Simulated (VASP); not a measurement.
Method: PBEsol GGA, VASP's PBE PAW potentials (set 64) (plane waves; VASP). For the alloy's cell: Settings: 520 eV cut-off, 8×8×8 Γ-centred mesh, tetrahedra with Blöchl corrections, potentials Zr_sv C Hf_pv.

```json
[
 {"end member": "HfC (rock salt)", "E (eV/atom)": "-11.0978", "V (Å³/atom)": "12.21", "gap (eV)": "0.00"},
 {"end member": "ZrC (rock salt)", "E (eV/atom)": "-10.2863", "V (Å³/atom)": "12.75", "gap (eV)": "0.00"}
]
```

An ordered cell with a fraction 0.75 of the second end member relaxes to

Space group Pm-3m (No. 221); a = 4.6544 Å, b = 4.6544 Å, c = 4.6544 Å, α = 90.00°, β = 90.00°, γ = 90.00°

| atom | site | symmetry | x | y | z |
|---|---|---|---|---|---|
| Zr | 3c | 4/mm.m | 0.0000 | 0.5000 | 0.5000 |
| C | 3d | 4/mm.m | 0.0000 | 0.0000 | 0.5000 |
| C | 1b | m-3m | 0.5000 | 0.5000 | 0.5000 |
| Hf | 1a | m-3m | 0.0000 | 0.0000 | 0.0000 |

Unless said otherwise, spin-orbit coupling is left out, though it shifts the bands of the heavy elements here.

Problem. Estimate the mixing energy, the deviation from a linear volume and the gap.

Solution. Its energy is -10.4863 eV/atom, so the mixing energy is 3 meV/atom. The volume of 12.60 Å³/atom lies -0.1 % from the linear mean. The cell is without a gap at this level.
